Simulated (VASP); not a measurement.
GaAs (zinc blende): the mBJ gap over mesh and path against the volume, with the cell scaled uniformly; PBEsol's own equilibrium is at 22.629 Å³/atom. VASP (PAW), 400 eV cut-off, 9×9×9 Γ-centred mesh, Gaussian smearing of 0.050 eV, potentials Ga_d As. mBJ is a potential without an energy functional, so only the levels count. Fit the value as a straight line in ln V.

```
V (Å³/atom)  mBJ gap over mesh and path (eV)
-----------  -------------------------------
20.592                                 1.879
21.271                                 1.947
21.95                                  1.817
22.629                                 1.578
23.308                                 1.351
23.987                                 1.134
```

Question: Fit the rows as the text says and predict the value at 19.913.

Answer: The slope against ln V is -5.35 eV. It isn't the deformation potential of any one gap, since the rows mix two: GaAs has a direct gap at Γ, which widens on compression until the conduction minimum moves away from Γ and the gap turns indirect. The rows show this as a peak near 21.271. The line misses the rows by up to 0.155 and gives 2.213 at 19.913. The run gave 1.803, -0.410 from the line, since the indirect gap shrinks on further compression and one straight line can't follow both.

Left out are failed runs and those whose mesh is unfit for this quantity.

The compound is GaAs in the zinc blende structure.
